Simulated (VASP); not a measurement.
Method: PBEsol GGA, VASP's PBE PAW potentials (set 64) (plane waves; VASP).

A VASP calculation is set up with these files.

### POSCAR
```
MnB
1
    5.3708900000     0.0000000000     0.0000000000
    0.0000000000     2.8990750000     0.0000000000
    0.0000000000     0.0000000000     4.0258010000
Mn B
4 4
Direct
  0.1749100000   0.2500000000   0.8772400000
  0.8250900000   0.7500000000   0.1227600000
  0.3250900000   0.7500000000   0.3772400000
  0.6749100000   0.2500000000   0.6227600000
  0.0338400000   0.2500000000   0.3837800000
  0.9661600000   0.7500000000   0.6162200000
  0.4661600000   0.7500000000   0.8837800000
  0.5338400000   0.2500000000   0.1162200000
```

File KPOINTS:
```
Automatic mesh
0
Gamma
3 5 4
0 0 0
```

INCAR:
```
# general
SYSTEM =MnB
PREC   =Accurate
ENCUT  =400
LREAL  =.False.
LASPH  =.True.

# electronic loop
EDIFF  =1E-6
NELM   =100
ALGO   =Normal
LMAXMIX=4

# smearing
ISMEAR =0
SIGMA  =0.272

# functional
GGA    =PS

# spin
ISPIN  =2

# ions
ISIF   =2

# output
LWAVE  =.False.
LCHARG =.False.
LORBIT =11
```

POTCAR, in this order: Mn_pv B (PBE.64 set). Program: vasp_std. The INCAR's line for the spin-polarised start is left out here.

The resulting files:

File OSZICAR:
```
       N       E                     dE             d eps       ncg     rms          rms(c)
DAV:   1     0.706411239347E+03    0.70641E+03   -0.29125E+04  3368   0.153E+03
DAV:   2    -0.275502362495E+02   -0.73396E+03   -0.69253E+03  3318   0.481E+02
DAV:   3    -0.826850976119E+02   -0.55135E+02   -0.53542E+02  3542   0.145E+02
DAV:   4    -0.840196148664E+02   -0.13345E+01   -0.13241E+01  3794   0.221E+01
DAV:   5    -0.840423143295E+02   -0.22699E-01   -0.22689E-01  3716   0.295E+00    0.543E+01
DAV:   6    -0.751910587815E+02    0.88513E+01   -0.11593E+02  3744   0.915E+01    0.276E+01
DAV:   7    -0.714663446410E+02    0.37247E+01   -0.33330E+01  3552   0.507E+01    0.114E+01
DAV:   8    -0.714055561546E+02    0.60788E-01   -0.15098E+00  3644   0.628E+00    0.444E+00
DAV:   9    -0.713283734840E+02    0.77183E-01   -0.21046E-01  3842   0.388E+00    0.128E+00
DAV:  10    -0.713256557179E+02    0.27178E-02   -0.27337E-02  3526   0.124E+00    0.510E-01
DAV:  11    -0.713258506447E+02   -0.19493E-03   -0.21391E-03  3786   0.293E-01    0.133E-01
DAV:  12    -0.713258761110E+02   -0.25466E-04   -0.15815E-04  3598   0.883E-02    0.761E-02
DAV:  13    -0.713258831285E+02   -0.70175E-05   -0.25129E-05  3648   0.332E-02    0.409E-02
DAV:  14    -0.713258845339E+02   -0.14054E-05   -0.81128E-06  3326   0.227E-02    0.118E-02
DAV:  15    -0.713258841863E+02    0.34760E-06   -0.22952E-06  2484   0.121E-02
   1 F= -.71325884E+02 E0= -.71218620E+02  d E =-.214529E+00  mag=     6.4703
```

**OUTCAR**
```
------------------------ aborting loop because EDIFF is reached ----------------------------------------
  FORCE on cell =-STRESS in cart. coord.  units (eV):
  Direction    XX          YY          ZZ          XY          YZ          ZX
  --------------------------------------------------------------------------------------
  Total        1.3459222      4.6972277      3.3850080      0.0000000      0.0000000      0.0000000
  in kB       34.4011156    120.0588506     86.5191560      0.0000000      0.0000000      0.0000000
  external PRESSURE =      80.3263740 kB  Pullay stress =       0.0000000 kB
  volume of cell :       62.68
      direct lattice vectors                 reciprocal lattice vectors
     5.370890000  0.000000000  0.000000000     0.186188881  0.000000000  0.000000000
     0.000000000  2.899075000  0.000000000     0.000000000  0.344937609  0.000000000
     0.000000000  0.000000000  4.025801000     0.000000000  0.000000000  0.248397772
 POSITION                                       TOTAL-FORCE (eV/Angst)
 -----------------------------------------------------------------------------------
      0.93942      0.72477      3.53159         0.169305     -0.000000      0.057709
      4.43147      2.17431      0.49421        -0.169305     -0.000000     -0.057709
      1.74602      2.17431      1.51869        -0.169305      0.000000      0.057709
      3.62487      0.72477      2.50711         0.169305     -0.000000     -0.057709
      0.18175      0.72477      1.54502         0.086152     -0.000000     -0.130873
      5.18914      2.17431      2.48078        -0.086152     -0.000000      0.130873
      2.50369      2.17431      3.55792        -0.086152     -0.000000     -0.130873
      2.86720      0.72477      0.46788         0.086152     -0.000000      0.130873
 -----------------------------------------------------------------------------------
    total drift:                                0.000000      0.000000      0.000000
  FREE ENERGIE OF THE ION-ELECTRON SYSTEM (eV)
  ---------------------------------------------------
  free  energy   TOTEN  =       -71.3258841863 eV

  energy  without entropy=      -71.1113550926  energy(sigma->0) =      -71.21861964

 total charge

# of ion       s       p       d       tot
------------------------------------------
    1        0.363   6.468   5.304  12.135
    2        0.363   6.468   5.304  12.135
    3        0.363   6.468   5.304  12.135
    4        0.363   6.468   5.304  12.135
    5        0.704   1.306   0.000   2.010
    6        0.704   1.306   0.000   2.010
    7        0.704   1.306   0.000   2.010
    8        0.704   1.306   0.000   2.010
--------------------------------------------------
tot          4.269  31.095  21.217  56.581

 magnetization (x)

# of ion       s       p       d       tot
------------------------------------------
    1        0.003   0.005   1.666   1.674
    2        0.003   0.005   1.666   1.674
    3        0.003   0.005   1.666   1.674
    4        0.003   0.005   1.666   1.674
    5       -0.015  -0.052   0.000  -0.067
    6       -0.015  -0.052   0.000  -0.067
    7       -0.015  -0.052   0.000  -0.067
    8       -0.015  -0.052   0.000  -0.067
--------------------------------------------------
tot         -0.047  -0.189   6.664   6.428
```
(Selected blocks of OUTCAR.)

At this cut-off the stress carries a Pulay error, which pulls relaxed volumes low. The run has a spin-polarised start. Other spin orders were not tried in this run.

The structure comes from a computed database's MnB entry; how it stands against other phases isn't given here. The cell was not relaxed at this level: it is the database's cell with the lattice scaled by 0.98, so its volume is 5.9 % smaller than the entry's, and the pressure is that of this compressed cell. The k-mesh is coarse (spacing up to 0.43 per Å, 2π included), so the numbers may not be converged in it.
